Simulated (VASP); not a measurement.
## Dy (fcc structure, space group Fm-3m): computed properties

Computed with r2SCAN meta-GGA, VASP's PBE PAW potentials (set 64) (plane waves; VASP).

```
Quantity                                                              Result
----------------------------------  ----------------------------------------
space group                                                      Fm-3m (225)
cell                                a = b = c = 5.0141 Å, α = β = γ = 90.00°
volume per atom                                                31.51 Å³/atom
band gap (over mesh and band path)  none (metal, semimetal or under 0.01 eV)
density                                                           8.56 g/cm³
```

Dy is taken in the cubic space group Fm-3m (No. 225), the fcc (Cu type) structure, Pearson symbol cF4. Lattice parameters: a = 5.0141 Å, b = 5.0141 Å, c = 5.0141 Å, α = 90.00°, β = 90.00°, γ = 90.00°. Dy on 4a is coordinated by 12 Dy at 3.545 Å; the next shell, 6 Dy at 5.014 Å, lies outside this coordination. (Neighbours: up to the widest gap in distance over summed covalent radii, below 1.35, at either atom.)
(The calculation used a cell of 1 atom; values per cell refer to that cell.)

The 4f electrons are frozen in the core of the lanthanide potential, so the 4f levels and their magnetism are missing.

The structure was generated: Dy was put into the fcc type (Fm-3m), which need not be its known phase. The cell was not relaxed at this level: its lattice parameters, volume and density are inputs, not r2SCAN predictions.
